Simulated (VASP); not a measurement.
Level of theory: PBEsol GGA, VASP's PBE PAW potentials (set 64) (plane waves; VASP). For the first row: Numerical set-up: 520 eV cut-off, 10×10×5 Γ-centred mesh, Gaussian smearing of 0.050 eV, potentials B N.

```
system         energy (eV/atom)
-------------  ----------------
BN (wurtzite)           -9.1565
B atom                  -0.3717
N atom                  -3.1871
```

Atoms are spin-polarised in a large box without symmetry, with the spin fixed by Hund's rule, and may not be in the lowest state of each functional; no zero-point energy is added.

Task: What is the cohesive energy per atom of BN?

Result: The references average (2×(-0.3717) + 2×(-3.1871))/4 = -1.7794 eV, so the cohesive energy is -1.7794 − (-9.1565) = 7.377 eV/atom.
